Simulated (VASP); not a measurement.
Level of theory: PBE GGA, VASP's PBE PAW potentials (set 64) (plane waves; VASP 6.6.1).

Input for VASP

File KPOINTS:
```
Regular mesh
0
gamma
 10 10 10
```

POSCAR:
```
Ge
1
    0.0000000000     2.8743122363     2.9030553587
    2.8743122363     0.0000000000     2.9030553587
    2.8743122363     2.8743122363     0.0000000000
Ge
2
Direct
  0.0000000000   0.0000000000   0.0000000000
  0.2500000000   0.2500000000   0.2500000000
```

### INCAR
```
! general
SYSTEM   =  Ge
PREC     =  Accurate
ENCUT    =  480
LREAL    =  F
LASPH    =  T

! electronic loop
EDIFF    =  1E-7
NELM     =  100
ALGO     =  Normal
LMAXMIX  =  4

! smearing
ISMEAR   =  1
SIGMA    =  0.1

! functional
GGA      =  PE

! ions
IBRION   =  2
NSW      =  30
ISIF     =  2
EDIFFG   =  -0.01

! output
LWAVE    =  F
LCHARG   =  F
```

POTCAR, in this order: Ge_d (PBE.64 set). Program: vasp_std.

The run wrote:

### OSZICAR
```
       N       E                     dE             d eps       ncg     rms          rms(c)
DAV:   1     0.159194033924E+03    0.15919E+03   -0.14898E+04  3728   0.398E+03
DAV:   2     0.114466320091E+02   -0.14775E+03   -0.14512E+03  3684   0.519E+02
DAV:   3    -0.847751373131E+01   -0.19924E+02   -0.19751E+02  4038   0.145E+02
DAV:   4    -0.909208042149E+01   -0.61457E+00   -0.61341E+00  4156   0.293E+01
DAV:   5    -0.910264708009E+01   -0.10567E-01   -0.10566E-01  4132   0.401E+00    0.297E+00
DAV:   6    -0.905747597938E+01    0.45171E-01   -0.20365E-02  4026   0.171E+00    0.177E+00
DAV:   7    -0.903052017643E+01    0.26956E-01   -0.49574E-02  3826   0.232E+00    0.154E-01
DAV:   8    -0.903222049914E+01   -0.17003E-02   -0.67830E-03  4316   0.131E+00    0.514E-02
DAV:   9    -0.903223534094E+01   -0.14842E-04   -0.28920E-04  4748   0.338E-01    0.199E-02
DAV:  10    -0.903227605149E+01   -0.40711E-04   -0.11168E-04  3878   0.138E-01    0.529E-03
DAV:  11    -0.903227760547E+01   -0.15540E-05   -0.10300E-05  4676   0.622E-02    0.218E-03
DAV:  12    -0.903227785269E+01   -0.24722E-06   -0.78414E-07  3910   0.126E-02    0.274E-04
DAV:  13    -0.903227779855E+01    0.54139E-07   -0.26301E-08  2488   0.229E-03
   1 F= -.90322778E+01 E0= -.90323096E+01  d E =-.903228E+01
```

OUTCAR:
```
------------------------ aborting loop because EDIFF is reached ----------------------------------------
  FORCE on cell =-STRESS in cart. coord.  units (eV):
  Direction    XX          YY          ZZ          XY          YZ          ZX
  --------------------------------------------------------------------------------------
  Total       -0.0433552     -0.0433552     -0.2446127      0.0000000      0.0000000      0.0000000
  in kB       -1.4481015     -1.4481015     -8.1702696      0.0000000      0.0000000      0.0000000
  external PRESSURE =      -3.6888242 kB  Pullay stress =       0.0000000 kB
  volume of cell :       47.97
      direct lattice vectors                 reciprocal lattice vectors
     0.000000000  2.874312236  2.903055359    -0.173954657  0.173954657  0.172232334
     2.874312236  0.000000000  2.903055359     0.173954657 -0.173954657  0.172232334
     2.874312236  2.874312236  0.000000000     0.173954657  0.173954657 -0.172232334
 POSITION                                       TOTAL-FORCE (eV/Angst)
 -----------------------------------------------------------------------------------
      0.00000      0.00000      0.00000        -0.000000     -0.000000      0.000000
      1.43716      1.43716      1.45153         0.000000      0.000000     -0.000000
 -----------------------------------------------------------------------------------
    total drift:                                0.000000      0.000000      0.000000
  FREE ENERGIE OF THE ION-ELECTRON SYSTEM (eV)
  ---------------------------------------------------
  free  energy   TOTEN  =        -9.0322777986 eV

  energy  without entropy=       -9.0323733463  energy(sigma->0) =       -9.03230965

 reached required accuracy - stopping structural energy minimisation
```
(Selected blocks of OUTCAR.)

### OUTCAR
```
 val. band max:        4.3967663953   @ k =   0.0000   0.0000   0.0000

 cond. band min:       4.4600110903   @ k =   0.5000   0.0000   0.0000


 Fermi energy:         4.4263388810

 k-point     1 :       0.0000    0.0000    0.0000
  band No.  band energies     occupation
      1     -20.2968      2.00000
      2     -20.2968      2.00000
      3     -20.2950      2.00000
      4     -20.2644      2.00000
      5     -20.2640      2.00000
      6     -20.0855      2.00000
      7     -20.0817      2.00000
      8     -20.0817      2.00000
      9     -20.0757      2.00000
     10     -20.0730      2.00000
     11      -7.8983      2.00000
     12       3.9634      2.00000
     13       4.3968      1.47709
     14       4.4716      0.31418
     15       4.4716      0.31411
     16       6.9584      0.00000
     17       6.9584      0.00000
     18       7.0067      0.00000

 k-point     2 :       0.1000    0.0000    0.0000
  band No.  band energies     occupation
      1     -20.3016      2.00000
      2     -20.3005      2.00000
      3     -20.2947      2.00000
      4     -20.2577      2.00000
      5     -20.2575      2.00000
      6     -20.0921      2.00000
      7     -20.0914      2.00000
      8     -20.0843      2.00000
      9     -20.0668      2.00000
     10     -20.0666      2.00000
     11      -7.7829      2.00000
     12       2.4501      2.00000
     13       4.2077      2.00838
     14       4.2609      2.04111
     15       5.2027     -0.00000
     16       7.2473      0.00000
     17       7.2699      0.00000
     18       7.4731      0.00000

 k-point     3 :       0.2000    0.0000    0.0000
  band No.  band energies     occupation
      1     -20.3094      2.00000
      2     -20.3080      2.00000
      3     -20.2909      2.00000
      4     -20.2456      2.00000
      5     -20.2455      2.00000
      6     -20.1026      2.00000
      7     -20.1021      2.00000
      8     -20.0888      2.00000
      9     -20.0590      2.00000
...
```

The compound is Ge in the diamond structure. This cell was strained or had an atom moved on purpose.
